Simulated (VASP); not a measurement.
A convergence study with VASP on W (bcc): one setting is varied, all else stays as given below, so the limit is that of these other settings. Each run relaxes cell and ions from the cell shown. The basis is that of the starting cell, so low cut-offs carry a Pulay error.

```
CELL_PARAMETERS angstrom
     -1.58000     1.58000     1.58000
      1.58000    -1.58000     1.58000
      1.58000     1.58000    -1.58000
ATOMIC_POSITIONS crystal
  W  0.00000 0.00000 0.00000
```

The numbers are results of LDA (Ceperley-Alder, Perdew-Zunger), VASP's LDA PAW potentials (set 64) (plane waves; VASP), not measurements. The tightest run used: 700 eV cut-off, 14×14×14 Γ-centred mesh, first-order Methfessel-Paxton smearing of 0.10 eV, potentials W_sv.

**Question.** The settings run are ENCUT = 200; ENCUT = 250; ENCUT = 300; ENCUT = 350; ENCUT = 400; ENCUT = 450; ENCUT = 500; ENCUT = 600; ENCUT = 650; ENCUT = 700. From which on does the relaxed volume stay within 0.05 Å³/atom of the tightest run?

**Answer.** From ENCUT = 250 on: it is off by 0.048 there and by no more than 0.05 in any finer run, while ENCUT = 200 is off by 0.274.
| setting | relaxed volume (Å³/atom) | E (eV/atom) | plane waves | difference judged (Å³/atom) |
|---|---|---|---|---|
| ENCUT = 200 | 15.227 | -14.1161 | 116 | 0.274 |
| ENCUT = 250 | 15.453 | -14.0996 | 150 | 0.048 |
| ENCUT = 300 | 15.458 | -14.0966 | 196 | 0.043 |
| ENCUT = 350 | 15.484 | -14.0946 | 242 | 0.016 |
| ENCUT = 400 | 15.497 | -14.0944 | 321 | 0.004 |
| ENCUT = 450 | 15.497 | -14.0943 | 370 | 0.003 |
| ENCUT = 500 | 15.497 | -14.0943 | 418 | 0.004 |
| ENCUT = 600 | 15.500 | -14.0943 | 546 | 0.000 |
| ENCUT = 650 | 15.501 | -14.0943 | 610 | 0.000 |
| ENCUT = 700 | 15.500 | -14.0943 | 682 | 0.000 |

The compound is W in the bcc structure.
